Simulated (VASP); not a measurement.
# TaO3 (Pm-3m) in VASP: a series of runs

TaO3 is run at these levels: PBEsol; tasks: single point.

Program: VASP 6.6.1. These are calculated values, not measurements. Logs are shortened: lines on timing, memory, paths and dates and some standing lists are left out, and cuts for length are marked.

### Step 1. The cell of the first run

It takes space group Pm-3m (No. 221, cubic). Conventional cell: a = 3.816 Å, b = 3.816 Å, c = 3.816 Å, α = 90.00°, β = 90.00°, γ = 90.00°. Ta (site symmetry m-3m) has 6 O at 1.91 Å within 2.5 Å. Within 2.5 Å of O (site symmetry 4/mmm) lie 2 Ta at 1.91 Å.

### Step 2. Single point, PBEsol

Contents of INCAR:

```
SYSTEM = TaO3
ALGO = Normal
EDIFF = 1E-6
ENCUT = 600
GGA = PS
GGA_COMPAT = .FALSE.
ISIF = 2
ISMEAR = -1
LASPH = .TRUE.
LCHARG = .TRUE.
LELF = .TRUE.
LREAL = .FALSE.
LVHAR = .TRUE.
LWAVE = .FALSE.
NBANDS = 22
NELM = 120
PREC = Accurate
SIGMA = 0.05
```

Contents of KPOINTS:

```
k-points
0
G
  4 4 4
  0 0 0
```

Contents of POSCAR:

```
TaO3
1.0
    3.8164897090      0.0000000000      0.0000000000
    0.0000000000      3.8164897090      0.0000000000
    0.0000000000      0.0000000000      3.8164897090
Ta O
1 3
Direct
    0.0000000000      0.0000000000      0.0000000000
    0.5000000000      0.0000000000      0.0000000000
    0.0000000000      0.0000000000      0.5000000000
    0.0000000000      0.5000000000      0.0000000000
```

Potentials or basis: VASP PAW PBE potentials, release 64 (Ta_pv, O).

Command:

```bash
$ cat potpaw_PBE.64/Ta_pv/POTCAR potpaw_PBE.64/O/POTCAR > POTCAR
$ mpirun -np 1 vasp_std > vasp.out
```

OUTCAR:

```text
SYSTEM = TaO3
   EDIFF = 1E-6
   ENCUT = 600
   GGA = PS
   ISIF = 2
   ISMEAR = -1
   LASPH = .TRUE.
   LREAL = .FALSE.
   NELM = 120
   PREC = Accurate

 ion  position               nearest neighbor table
   1  0.000  0.000  0.000-   2 1.91   3 1.91   4 1.91   3 1.91   4 1.91   2 1.91
   2  0.500  0.000  0.000-   1 1.91   1 1.91
   3  0.000  0.000  0.500-   1 1.91   1 1.91
   4  0.000  0.500  0.000-   1 1.91   1 1.91

  LATTYP: Found a simple cubic cell.
 ALAT       =     3.8164897090

  Lattice vectors:

 A1 = (   3.8164897090,   0.0000000000,   0.0000000000)
 A2 = (   0.0000000000,   3.8164897090,   0.0000000000)
 A3 = (   0.0000000000,   0.0000000000,   3.8164897090)

Analysis of symmetry for initial positions (statically):
=====================================================================
 Subroutine PRICEL returns:
 Original cell was already a primitive cell.

 Routine SETGRP: Setting up the symmetry group for a
 simple cubic supercell.

 Subroutine GETGRP returns: Found 48 space group operations
 (whereof 48 operations were pure point group operations)
 out of a pool of 48 trial point group operations.

The static configuration has the point symmetry O_h .

Analysis of symmetry for dynamics (positions and initial velocities):
=====================================================================
 Subroutine PRICEL returns:
 Original cell was already a primitive cell.

 Routine SETGRP: Setting up the symmetry group for a
 simple cubic supercell.

 Subroutine GETGRP returns: Found 48 space group operations
 (whereof 48 operations were pure point group operations)
 out of a pool of 48 trial point group operations.

The dynamic configuration has the point symmetry O_h .

 Subroutine INISYM returns: Found 48 space group operations
 (whereof 48 operations are pure point group operations),
 and found     1 'primitive' translations

----------------------------------------------------------------------------------------

                                     Primitive cell

  volume of cell :      55.5894

  direct lattice vectors                    reciprocal lattice vectors
     3.816489709  0.000000000  0.000000000     0.262020882  0.000000000  0.000000000
     0.000000000  3.816489709  0.000000000     0.000000000  0.262020882  0.000000000
     0.000000000  0.000000000  3.816489709     0.000000000  0.000000000  0.262020882

  length of vectors
     3.816489709  3.816489709  3.816489709     0.262020882  0.262020882  0.262020882

  position of ions in fractional coordinates (direct lattice)
     0.000000000  0.000000000  0.000000000
     0.500000000  0.000000000  0.000000000
     0.000000000  0.000000000  0.500000000
     0.000000000  0.500000000  0.000000000

  ion indices of the primitive-cell ions
   primitive index   ion index
                 1           1
                 2           2
                 3           3
                 4           4

----------------------------------------------------------------------------------------

 KPOINTS: k-points

Automatic generation of k-mesh.
 Grid dimensions read from file:
 generate k-points for:    4    4    4

 Generating k-lattice:

  Cartesian coordinates                     Fractional coordinates (reciprocal lattice)
     0.065505221  0.000000000  0.000000000     0.250000000  0.000000000  0.000000000
     0.000000000  0.065505221  0.000000000     0.000000000  0.250000000  0.000000000
     0.000000000  0.000000000  0.065505221     0.000000000  0.000000000  0.250000000

  Length of vectors
     0.065505221  0.065505221  0.065505221

  Shift w.r.t. Gamma in fractional coordinates (k-lattice)
     0.000000000  0.000000000  0.000000000

 Subroutine IBZKPT returns following result:
 ===========================================

 Found     10 irreducible k-points:

 Following reciprocal coordinates:
            Coordinates               Weight
  0.000000  0.000000  0.000000      1.000000
  0.250000  0.000000  0.000000      6.000000
  0.500000  0.000000  0.000000      3.000000
  0.250000  0.250000  0.000000     12.000000
  0.500000  0.250000  0.000000     12.000000
  0.500000  0.500000  0.000000      3.000000
  0.250000  0.250000  0.250000      8.000000
  0.500000  0.250000  0.250000     12.000000
  0.500000  0.500000  0.250000      6.000000
  0.500000  0.500000  0.500000      1.000000
   k-points           NKPTS =     10   k-points in BZ     NKDIM =     10   number of bands    NBANDS=     22
   number of dos      NEDOS =    301   number of ions     NIONS =      4
   total plane-waves  NPLWV =  27000
   dimension x,y,z NGX =    30 NGY =   30 NGZ =   30
   dimension x,y,z NGXF=    60 NGYF=   60 NGZF=   60
   ions per type =               1   3
   NGX,Y,Z   is equivalent  to a cutoff of  13.07, 13.07, 13.07 a.u.
   NGXF,Y,Z  is equivalent  to a cutoff of  26.14, 26.14, 26.14 a.u.
 SYSTEM =  TaO3
   PREC   = accura    normal or accurate (medium, high low for compatibility)
   ISTART =      0    job   : 0-new  1-cont  2-samecut
   ICHARG =      2    charge: 1-file 2-atom 10-const
   ISPIN  =      1    spin polarized calculation?
   LNONCOLLINEAR =      F non collinear calculations
   LSORBIT =      F    spin-orbit coupling
   LASPH  =      T    aspherical Exc in radial PAW
   ENCUT  =  600.0 eV  44.10 Ry    6.64 a.u.   7.62  7.62  7.62*2*pi/ulx,y,z
   NELM   =    120;   NELMIN=  2; NELMDL= -5     # of ELM steps
   EDIFF  = 0.1E-05   stopping-criterion for ELM
   LREAL  =      F    real-space projection
   EDIFFG = 0.1E-04   stopping-criterion for IOM
   NSW    =      0    number of steps for IOM
   IBRION =     -1    ionic relax: 0-MD 1-quasi-New 2-CG
   NFREE  =      0    steps in history (QN), initial steepest desc. (CG)
   ISIF   =      2    stress and relaxation
   ISYM   =      2    0-nonsym 1-usesym 2-fastsym
   POTIM  = 0.5000    time-step for ionic-motion
   TEBEG  =    0.0;   TEEND  =   0.0 temperature during run
   PSTRESS=    0.0 pullay stress
   NELECT =      29.0000    total number of electrons
   NUPDOWN=      -1.0000    fix difference up-down
   EMIN   =  10.00;   EMAX   =-10.00  energy-range for DOS
   EFERMI =   0.00;   METHOD = LEGACY
   ISMEAR =    -1;   SIGMA  =   0.05  broadening in eV -4-tet -1-fermi 0-gaus
   EFERMI_NEDOS =   21; number of points for ismear=-14 and -15
   IALGO  =     38    algorithm
   IMIX   =      4    mixing-type and parameters
     AMIX     =   0.40;   BMIX     =  1.00
     AMIX_MAG =   1.60;   BMIX_MAG =  1.00
  volume/ion in A,a.u.               =      13.90        93.78
  Fermi-wavevector in a.u.,A,eV,Ry     =   1.317883  2.490437 23.630798  1.736815
  Thomas-Fermi vector in A             =   2.447892
   LORBIT       =      0    0 simple, 1 ext, 2 COOP (PROOUT), +10 PAW based schemes
   GGA     = PS    functional components
   LHFCALC =     F    Hartree Fock is set to
   AEXX    =    0.0000 exact exchange contribution
   IVDW    =     0    specifies the selected vdW correction
   LEPSILON=     F    determine dielectric tensor
   LRPA    =     F    only Hartree local field effects (RPA)
 non-spin polarized calculation
  energy-cutoff  :      600.00
  volume of cell :       55.59
 maximum number of plane-waves:      1871
   NGX = 15   NGY = 15   NGZ = 15

 number of electron      29.0000022 magnetization

 Free energy of the ion-electron system (eV)
  ---------------------------------------------------
  ext. energy  EPLUGINS =         0.00000000
  ---------------------------------------------------
  free energy    TOTEN  =       -36.77690341 eV

  energy without entropy =      -36.73366836  energy(sigma->0) =      -36.75528588

 E-fermi :  -0.4996     XC(G=0):  -9.7866

 val. band max:       -0.5217707261   @ k =   0.5000   0.2500   0.0000
 cond. band min:      -0.4179424257   @ k =   0.5000   0.2500   0.2500
 fundamental gap:      0.1038283004
 Fermi energy:        -0.4995540667

 k-point     1 :       0.0000    0.0000    0.0000
  band No.  band energies     occupation
      1     -33.5039      2.00000
      2     -33.5039      2.00000
      3     -33.5039      2.00000
      4     -18.0288      2.00000
      5     -17.2778      2.00000
      6     -17.2778      2.00000
[... 14 lines left out ...]
     21       8.4332      0.00000
     22      14.2142      0.00000

 k-point     2 :       0.2500    0.0000    0.0000
  band No.  band energies     occupation
      1     -33.5885      2.00000
      2     -33.5006      2.00000
      3     -33.5006      2.00000
      4     -17.8306      2.00000
      5     -17.2666      2.00000
      6     -16.7015      2.00000
[... 14 lines left out ...]
     21      10.3988      0.00000
     22      12.8534      0.00000

 k-point     3 :       0.5000    0.0000    0.0000
  band No.  band energies     occupation
      1     -33.6708      2.00000
      2     -33.4973      2.00000
      3     -33.4973      2.00000
      4     -17.7512      2.00000
      5     -17.2553      2.00000
      6     -15.8358      2.00000
[... 14 lines left out ...]
     21       9.9233      0.00000
     22      12.4347      0.00000

 k-point     4 :       0.2500    0.2500    0.0000
  band No.  band energies     occupation
      1     -33.5854      2.00000
      2     -33.5845      2.00000
      3     -33.4973      2.00000
      4     -17.6014      2.00000
      5     -16.7963      2.00000
      6     -16.6125      2.00000
[... 14 lines left out ...]
     21      11.7722      0.00000
     22      13.2395      0.00000

 k-point     5 :       0.5000    0.2500    0.0000
  band No.  band energies     occupation
      1     -33.6671      2.00000
      2     -33.5815      2.00000
      3     -33.4940      2.00000
      4     -17.5345      2.00000
      5     -16.6962      2.00000
      6     -15.8190      2.00000
[... 67 lines left out ...]
 k-point     8 :       0.5000    0.2500    0.2500
  band No.  band energies     occupation
      1     -33.6634      2.00000
      2     -33.5785      2.00000
      3     -33.5776      2.00000
      4     -16.8659      2.00000
      5     -16.5866      2.00000
      6     -15.8027      2.00000
[... 14 lines left out ...]
     21      11.8547      0.00000
     22      13.3881      0.00000

 k-point     9 :       0.5000    0.5000    0.2500
  band No.  band energies     occupation
      1     -33.6597      2.00000
      2     -33.6597      2.00000
      3     -33.5746      2.00000
      4     -16.7131      2.00000
      5     -15.7861      2.00000
      6     -15.7861      2.00000
[... 14 lines left out ...]
     21      12.9541      0.00000
     22      12.9541      0.00000

 k-point    10 :       0.5000    0.5000    0.5000
  band No.  band energies     occupation
      1     -33.6561      2.00000
      2     -33.6561      2.00000
      3     -33.6561      2.00000
      4     -15.7701      2.00000
      5     -15.7701      2.00000
      6     -15.7701      2.00000
[... 14 lines left out ...]
     21      14.3409      0.00000
     22      14.3409      0.00000

------------------------ aborting loop because EDIFF is reached ----------------------------------------

  FORCE on cell =-STRESS in cart. coord.  units (eV):
  Direction    XX          YY          ZZ          XY          YZ          ZX
  --------------------------------------------------------------------------------------
  -------------------------------------------------------------------------------------
  Total        7.2058647      7.2058647      7.2058647     -0.0000000     -0.0000000      0.0000000
  in kB      207.6846510    207.6846510    207.6846510     -0.0000000     -0.0000000      0.0000000
  external PRESSURE =     207.6846510 kB  Pullay stress =       0.0000000 kB

 VOLUME and BASIS-vectors are now :
 -----------------------------------------------------------------------------
  energy-cutoff  :      600.00
  volume of cell :       55.59
      direct lattice vectors                 reciprocal lattice vectors
     3.816489709  0.000000000  0.000000000     0.262020882  0.000000000  0.000000000
     0.000000000  3.816489709  0.000000000     0.000000000  0.262020882  0.000000000
     0.000000000  0.000000000  3.816489709     0.000000000  0.000000000  0.262020882

 POSITION                                       TOTAL-FORCE (eV/Angst)
 -----------------------------------------------------------------------------------
      0.00000      0.00000      0.00000         0.000000      0.000000      0.000000
      1.90824      0.00000      0.00000         0.000000      0.000000      0.000000
      0.00000      0.00000      1.90824         0.000000      0.000000      0.000000
      0.00000      1.90824      0.00000         0.000000      0.000000      0.000000
 -----------------------------------------------------------------------------------
    total drift:                                0.000000      0.000000      0.000000

  FREE ENERGIE OF THE ION-ELECTRON SYSTEM (eV)
  ---------------------------------------------------
  free  energy   TOTEN  =       -36.7769034089 eV

  energy  without entropy=      -36.7336683586  energy(sigma->0) =      -36.75528588
```

Run time: 13 s. Hardware: 1 thread of Intel Xeon 8481C, shared host; peak memory 0.17 GiB.

What came out:

- Free energy: -36.7769 eV
- Pressure: 20.8 GPa
- Band gap on the k mesh: zero (an odd number of electrons rules out a gap without spin polarisation)

Caveat: the k points lie up to 0.41 Å⁻¹ apart, too coarse for converged energies and pressures of a metal; the PAW data sets were made with another functional, which shifts forces and pressure a little; spin-orbit coupling is left out, which moves the levels of the heavy elements; an odd number of electrons without spin polarisation forces a metal; a magnetic or distorted state may lie lower.

[end of part 1 of 2]

The gap in the log of VASP goes by the Fermi energy; the results here count the filled bands.